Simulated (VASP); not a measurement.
Computed with HSE06 screened hybrid, VASP's PBE PAW potentials (set 64) (plane waves; VASP 6.6.1).

VASP ran on this input.

### POSCAR
```
SnSe
11.3798470
  1.0000000000   0.0000000000   0.0000000000
  0.0000000000   0.3537454414   0.0000000000
  0.0000000000   0.0000000000   0.4030113937
Sn Se
4 4
direct
  0.6187900000   0.7500000000   0.3765500000
  0.3812100000   0.2500000000   0.6234500000
  0.8812100000   0.2500000000   0.8765500000
  0.1187900000   0.7500000000   0.1234500000
  0.1485500000   0.2500000000   0.5091800000
  0.8514500000   0.7500000000   0.4908200000
  0.3514500000   0.7500000000   0.0091800000
  0.6485500000   0.2500000000   0.9908200000
```

KPOINTS:
```
Automatic mesh
0
Gamma
1 3 3
0.5 0.5 0.5
```

**INCAR**
```
SYSTEM = SnSe
PREC = Accurate
ENCUT = 300
EDIFF = 1E-6
NELM = 100
ALGO = Normal
LREAL = .FALSE.
LASPH = .TRUE.
ISMEAR = 0
SIGMA = 0.01
GGA = PE
HFSCREEN = 0.2
AEXX = 0.25
LHFCALC = .TRUE.
PRECFOCK = Fast
ISYM = 3
LMAXMIX = 4
LWAVE = .FALSE.
LCHARG = .FALSE.
ISIF = 2
```

POTCAR, in this order: Sn_d Se (PBE.64 set). Program: vasp_std.

The resulting files:

OUTCAR:
```
 ion  position               nearest neighbor table
   1  0.619  0.750  0.377-   6 2.70   8 2.70   8 2.70   2 3.56   2 3.56
   2  0.381  0.250  0.623-   5 2.70   7 2.70   7 2.70   1 3.56   1 3.56
   3  0.881  0.250  0.877-   8 2.70   6 2.70   6 2.70   4 3.56   4 3.56
   4  0.119  0.750  0.123-   7 2.70   5 2.70   5 2.70   3 3.56   3 3.56
   5  0.149  0.250  0.509-   2 2.70   4 2.70   4 2.70
   6  0.851  0.750  0.491-   1 2.70   3 2.70   3 2.70
   7  0.351  0.750  0.009-   4 2.70   2 2.70   2 2.70
   8  0.649  0.250  0.991-   3 2.70   1 2.70   1 2.70
  LATTYP: Found a simple orthorhombic cell.
 ALAT       =     4.0255690000
 B/A-ratio  =     1.1392695045
 C/A-ratio  =     2.8268915525
 Subroutine PRICEL returns:
 Original cell was already a primitive cell.
 Subroutine GETGRP returns: Found  8 space group operations
The static configuration has the point symmetry S_2 .
 The point group associated with its full space group is D_2h.
The dynamic configuration has the point symmetry S_2 .
 Subroutine INISYM returns: Found  8 space group operations
 Subroutine IBZKPT returns following result:
 Found      4 irreducible k-points:

 Following reciprocal coordinates:
            Coordinates               Weight
...
```

### OSZICAR
```
       N       E                     dE             d eps       ncg     rms          rms(c)
DAV:   1    -0.572775498745E+04   -0.57278E+04   -0.29526E+04   424   0.165E+03
DAV:   2    -0.637883798872E+04   -0.65108E+03   -0.63104E+03   408   0.491E+02
DAV:   3    -0.648419711748E+04   -0.10536E+03   -0.10235E+03   472   0.167E+02
DAV:   4    -0.648913440850E+04   -0.49373E+01   -0.49122E+01   448   0.382E+01
DAV:   5    -0.403651504540E+02    0.64488E+04   -0.34176E+01   464   0.527E+01    0.951E+00
DAV:   6    -0.397264893032E+02    0.63866E+00   -0.30148E+00   448   0.101E+01    0.644E+00
DAV:   7    -0.397843814436E+02   -0.57892E-01   -0.10620E+00   496   0.356E+00    0.431E+00
DAV:   8    -0.397853227728E+02   -0.94133E-03   -0.54275E-02   496   0.109E+00    0.253E+00
DAV:   9    -0.397725108793E+02    0.12812E-01   -0.13946E-02   480   0.563E-01    0.136E+00
DAV:  10    -0.397704703491E+02    0.20405E-02   -0.78530E-03   440   0.310E-01    0.696E-01
DAV:  11    -0.397700134730E+02    0.45688E-03   -0.85442E-04   456   0.130E-01    0.374E-01
DAV:  12    -0.397697784018E+02    0.23507E-03   -0.16995E-04   456   0.719E-02    0.211E-01
DAV:  13    -0.397697208838E+02    0.57518E-04   -0.10008E-04   432   0.428E-02    0.122E-01
DAV:  14    -0.397697157383E+02    0.51454E-05   -0.27936E-05   384   0.217E-02    0.698E-02
DAV:  15    -0.397697182522E+02   -0.25138E-05   -0.61598E-06   352   0.121E-02    0.402E-02
DAV:  16    -0.397697212624E+02   -0.30102E-05   -0.26399E-06   320   0.886E-03    0.235E-02
DAV:  17    -0.397697235141E+02   -0.22517E-05   -0.12461E-06   264   0.630E-03    0.142E-02
DAV:  18    -0.397697249380E+02   -0.14240E-05   -0.59550E-07   248   0.474E-03    0.883E-03
DAV:  19    -0.397697257585E+02   -0.82047E-06   -0.28428E-07   240   0.344E-03
   1 F= -.39769726E+02 E0= -.39769726E+02  d E =-.245300E-17
```

**OUTCAR**
```
------------------------ aborting loop because EDIFF is reached ----------------------------------------
  FORCE on cell =-STRESS in cart. coord.  units (eV):
  Direction    XX          YY          ZZ          XY          YZ          ZX
  --------------------------------------------------------------------------------------
  Total        3.6114339      2.9479783      4.6853525      0.0000000      0.0000000      0.0000000
  in kB       27.5405628     22.4810931     35.7301970      0.0000000      0.0000000      0.0000000
  external PRESSURE =      28.5839510 kB  Pullay stress =       0.0000000 kB
  volume of cell :      210.10
      direct lattice vectors                 reciprocal lattice vectors
    11.379847000  0.000000000  0.000000000     0.087874644  0.000000000  0.000000000
     0.000000000  4.025569000  0.000000000     0.000000000  0.248412088  0.000000000
     0.000000000  0.000000000  4.586208000     0.000000000  0.000000000  0.218045060
 POSITION                                       TOTAL-FORCE (eV/Angst)
 -----------------------------------------------------------------------------------
      7.04174      3.01918      1.72694        -0.515028     -0.000000      0.387420
      4.33811      1.00639      2.85927         0.515028     -0.000000     -0.387420
     10.02803      1.00639      4.02004         0.515028     -0.000000      0.387420
      1.35181      3.01918      0.56617        -0.515028     -0.000000     -0.387420
      1.69048      1.00639      2.33521        -0.408938      0.000000      0.512292
      9.68937      3.01918      2.25100         0.408938     -0.000000     -0.512292
      3.99945      3.01918      0.04210         0.408938     -0.000000      0.512292
      7.38040      1.00639      4.54411        -0.408938     -0.000000     -0.512292
 -----------------------------------------------------------------------------------
    total drift:                                0.000006      0.000006     -0.000020
  FREE ENERGIE OF THE ION-ELECTRON SYSTEM (eV)
  ---------------------------------------------------
  free  energy   TOTEN  =       -39.7697257585 eV

  energy  without entropy=      -39.7697257585  energy(sigma->0) =      -39.76972576

  exchange ACFDT corr.  =         0.00000000  see jH, gK, PRB 81, 115126
```
(Selected blocks of OUTCAR.)

At this cut-off the stress carries a Pulay error, which pulls relaxed volumes low.

The structure comes from a computed database's SnSe entry; how it stands against other phases isn't given here. The cell was not relaxed at this level. The k-mesh is coarse (spacing up to 0.55 per Å, 2π included), so the numbers may not be converged in it. The run is one of a series of settings (HFRCUT removed, HFSCREEN = 0.2 against the base run), some of them coarse on purpose.
